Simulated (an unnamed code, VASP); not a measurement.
# Ga2Se3 (alpha-Ga2Se3 ferroelectric layer bilayer, AB): VASP beside the unnamed code, part 2 of 2

One calculation is typed for both programs; each brings its own data sets. How far apart do they land? The structure shown is the end of the unnamed-code relaxation below.

VASP 6.6.1 and the unnamed code.

So far: Starting point; the unnamed code: relaxation, PBE with D4; VASP: single point, PBE with D4.

## (3) VASP: single point, PBE with D4 (continued)

Level of this step: PBE with D4; plane waves and PAW (Se, Ga_d) (VASP).

Numbers of over 12 decimals in the logs are rounded to 6 here.

From OUTCAR (step 3):

```text
ion  position               nearest neighbor table
   1  0.000  0.000  0.376-   7 2.47   7 2.47   7 2.47
   2  0.333  0.667  0.431-   7 2.34   8 2.70   8 2.70   8 2.70
   3  0.000  0.000  0.476-   8 2.52   8 2.52   8 2.52
   4  0.667  0.333  0.525-   9 2.47   9 2.47   9 2.47
   5  0.000  0.000  0.580-   9 2.34  10 2.70  10 2.70  10 2.70
   6  0.667  0.333  0.625-  10 2.52  10 2.52  10 2.52
   7  0.333  0.667  0.395-   2 2.34   1 2.47   1 2.47   1 2.47
   8  0.667  0.333  0.456-   3 2.52   3 2.52   3 2.52   2 2.70   2 2.70   2 2.70
   9  0.000  0.000  0.543-   5 2.34   4 2.47   4 2.47   4 2.47
  10  0.333  0.667  0.605-   6 2.52   6 2.52   6 2.52   5 2.70   5 2.70   5 2.70

  LATTYP: Found a hexagonal cell.
 ALAT       =     3.7800493478
 C/A-ratio  =    16.7829282240

 Subroutine GETGRP returns: Found  6 space group operations
 (whereof  6 operations were pure point group operations)

The static configuration has the point symmetry C_3v.

 Found     19 irreducible k-points:

   k-points           NKPTS =     19   k-points in BZ     NKDIM =     19   number of bands    NBANDS=     54

   dimension x,y,z NGX =    28 NGY =   28 NGZ =  420
   dimension x,y,z NGXF=    56 NGYF=   56 NGZF=  840

   ENCUT  =  400.0 eV  29.40 Ry    5.42 a.u.   6.16  6.16103.46*2*pi/ulx,y,z

   NELECT =      88.0000    total number of electrons

 k-points in reciprocal lattice and weights: Automatic mesh
   0.00000000  0.00000000  0.00000000       0.007
   0.08333333  0.00000000  0.00000000       0.042
   0.16666667  0.00000000  0.00000000       0.042
   0.25000000  0.00000000  0.00000000       0.042
   0.33333333 -0.00000000  0.00000000       0.042
   0.41666667 -0.00000000  0.00000000       0.042
   0.50000000  0.00000000  0.00000000       0.021
   0.08333333  0.08333333  0.00000000       0.042
   0.16666667  0.08333333  0.00000000       0.083
[...]
0.33333333  0.25000000  0.00000000       0.083
   0.33333333  0.33333333  0.00000000       0.014

 dipolmoment           0.000000      0.000000      0.140463 electrons x Angstroem

 average (electrostatic) potential at core
       1 -61.8430       2 -60.9580       3 -60.7069       4 -60.9599       5 -60.0606
       6 -59.7750       7 -74.0268       8 -73.3234       9 -73.1221      10 -72.4151

 E-fermi :  -2.2332

 k-point     1 :       0.0000    0.0000    0.0000
  band No.  band energies     occupation
    ...
     40      -3.4819      2.00000
     41      -2.6901      1.99979
     42      -2.6901      1.99979
     43      -2.5601      1.99711
     44      -2.5601      1.99711
     45      -2.1750      0.47627
     46      -1.4054      0.00000
     47      -0.6841      0.00000
     48      -0.2655      0.00000
     49       0.4375      0.00000
    ...

 k-point     2 :       0.0833    0.0000    0.0000
  band No.  band energies     occupation
    ...
     40      -3.3227      2.00000
     41      -3.3130      2.00000
     42      -3.0015      2.00000
     43      -2.7832      1.99997
     44      -2.3988      1.92973
     45      -1.7175      0.00007
     46      -0.9180      0.00000
     47      -0.4251      0.00000
     48       0.1474      0.00000
     49       0.7336      0.00000
    ...

 k-point     3 :       0.1667    0.0000    0.0000
  band No.  band energies     occupation
    ...
     40      -3.4780      2.00000
     41      -3.4398      2.00000
     42      -3.2921      2.00000
     43      -3.2754      2.00000
     44      -2.3547      1.83817
     45      -1.2321      0.00000
     46      -0.5061      0.00000
     47      -0.2854      0.00000
     48       0.3936      0.00000
     49       0.5316      0.00000
    ...

  DFT-D4 for vdW energy calculation

  Edisp (eV):   -3.71553

  Total      -0.05133    -0.05133    -0.02268    -0.00000     0.00000     0.00000
  in kB      -0.10475    -0.10475    -0.04628    -0.00000     0.00000     0.00000
  external pressure =       -0.09 kB  Pullay stress =        0.00 kB

  energy-cutoff  :      400.00
  volume of cell :      785.04
      direct lattice vectors                 reciprocal lattice vectors
     3.780049348  0.000000000  0.000000000     0.264546811  0.152736172  0.000000000
    -1.890024674  3.273618763  0.000000000     0.000000000  0.305472345  0.000000000
     0.000000000  0.000000000 63.440296887     0.000000000  0.000000000  0.015762852

 POSITION                                       TOTAL-FORCE (eV/Angst)
 -----------------------------------------------------------------------------------
      0.00000      0.00000     23.87949         0.000000     -0.000000     -0.020630
     -0.00000      2.18241     27.37334         0.000000      0.000000      0.006448
      0.00000      0.00000     30.21129        -0.000000     -0.000000      0.013971
      1.89002      1.09121     33.28655         0.000000     -0.000000     -0.018936
      0.00000      0.00000     36.77547        -0.000000      0.000000      0.010871
      1.89002      1.09121     39.61911         0.000000     -0.000000      0.016623
     -0.00000      2.18241     25.03478        -0.000000      0.000000     -0.002256
      1.89002      1.09121     28.95460        -0.000000     -0.000000     -0.004195
      0.00000      0.00000     34.43526        -0.000000     -0.000000      0.000371
     -0.00000      2.18241     38.35951         0.000000     -0.000000     -0.002267
 -----------------------------------------------------------------------------------
    total drift:                                0.000002     -0.000002      0.000012

  FREE ENERGIE OF THE ION-ELECTRON SYSTEM (eV)
  ---------------------------------------------------
  free  energy   TOTEN  =       -41.2898712003 eV

  energy  without entropy=      -41.2856479468  energy(sigma->0) =      -41.28775957

 vacuum level on the upper side and lower side of the slab         3.648         1.594

 total charge
# of ion       s       p       d       tot
------------------------------------------
    1        1.468   2.357   0.029   3.854
    2        1.469   2.373   0.031   3.874
    3        1.476   2.335   0.029   3.840
    4        1.471   2.353   0.031   3.855
    5        1.468   2.372   0.031   3.872
    6        1.475   2.331   0.027   3.833
    7        0.865   0.734  10.021  11.620
    8        0.813   0.651  10.033  11.497
    9        0.865   0.737  10.021  11.622
   10        0.811   0.650  10.032  11.493
--------------------------------------------------
tot         12.181  16.893  40.285  69.359

[... 3 further parts left out ...]
```

## (4) Differences

Known differences besides the potentials themselves: the unnamed code cuts the interaction across the vacuum, VASP repeats the sheet with a dipole correction (LDIPOL); the data sets hold 148 valence electrons in the unnamed code (on its default PAW (the set named soft_2) files) and 88 in VASP; the cutoff is 420 eV in the unnamed code and 400 eV in VASP. Total energies have different zeros and are not compared.

Both answers:

| quantity | unnamed code | VASP | difference |
| --- | --- | --- | --- |
| gap on the k mesh (eV) | 0.186 | 0.180 | +0.006 |

The largest component of a force difference here is 21 meV/Å. A gap on the mesh is an upper bound, since the band edges may lie between its points. Where the cell holds vacuum, a pressure given here is an average over it and none of the material.

## (5) Results

| Quantity | Value |
| --- | --- |
| difference in gap on the k mesh (single point, PBE with D4) | 0.0063 eV |
| r.m.s. force difference (single point, PBE with D4) | 7.1 meV/Å |

The r.m.s. force difference is 7.1 meV/Å (single point, PBE with D4), within the 12 meV/Å picked in this series as the mark of a large difference. The data sets hold unlike numbers of valence electrons (148 in the unnamed code and 88 in VASP), so part of the differences may come from the potentials. Such differences can come from data sets, numerical settings and the points named under the comparisons, not from the functional's error against experiment.

Measured cost of the runs behind these results (Ga2Se3, 10 atoms, k-mesh 12×12×1), on shared hosts:

| program | run | level | cutoff | hardware | wall time |
| --- | --- | --- | --- | --- | --- |
| VASP | SCF | PBE+D4 | 400 eV | 2 MPI ranks of Intel Xeon 6975P-C (Granite Rapids) | not given |
| unnamed code | cell relaxation | PBE-D4 | 420 eV | 4 threads of Intel Xeon Platinum 8488C (Sapphire Rapids) | 3.4 min |

[Lines on the potential files, build, host, timing and source positions are cut from VASP's logs without a mark.]

[Logs are printed without paths, hosts, clocks, repeated set-up lines and the standing remarks that a program may print on its own settings, such as how far it seeks lower states.]

[Hosts, paths, dates, database ids (printed as entryN), source tags and the programs' standing remarks are cut or masked in the printed files.]

[VASP runs that did not converge can be left out without a line of their own.]
